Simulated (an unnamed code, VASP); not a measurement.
TePtS in VASP and in the unnamed code

```
Pt S Te
1.0
     3.86194    0.00000    0.00000
    -1.93097    3.34454    0.00000
     0.00000    0.00000   30.57570
Pt S Te
1 1 1
Cartesian
  0.0000 2.2297 8.9921
  1.9310 1.1148 10.3248
  1.9310 1.1148 7.6832
```

Alike in both runs: task single point; functional PBE; k mesh 6 × 6 × 1; no spin polarisation.

|  | VASP | unnamed code |
| --- | --- | --- |
| version | VASP 6.6.1 | unnamed code |
| potentials or method | VASP PAW PBE potentials, release 64 (Pt, S, Te) | plane waves, PAW |
| plane-wave cutoff (eV) | 520 | 420 |
| occupations | gaussian, width 0.01 eV | fixed |
| valence electrons in the cell | 22 | 40 |

|  | VASP | unnamed code | unnamed code less VASP |
| --- | --- | --- | --- |
| gap on the k mesh at the Fermi level (eV) | 0.28 | 0.27 | -0.005 |

The two sets of potentials don't hold the same shells in valence.

Caveats: spin-orbit coupling is left out, which moves the levels of the heavy elements.

Cost of the runs:

- unnamed code: 32 s of wall time on 2 threads of an AMD EPYC 7R13 (Zen 3), started by `dft run input.yaml --threads 2 --pin off --max-ram 20275MiB --backend cpu --events-out ev --progress --plain --runs-dir out`.

Each time is that of a single run on a shared host, so it is rough. A time includes anything else that the run computed. The unnamed code was a development build.
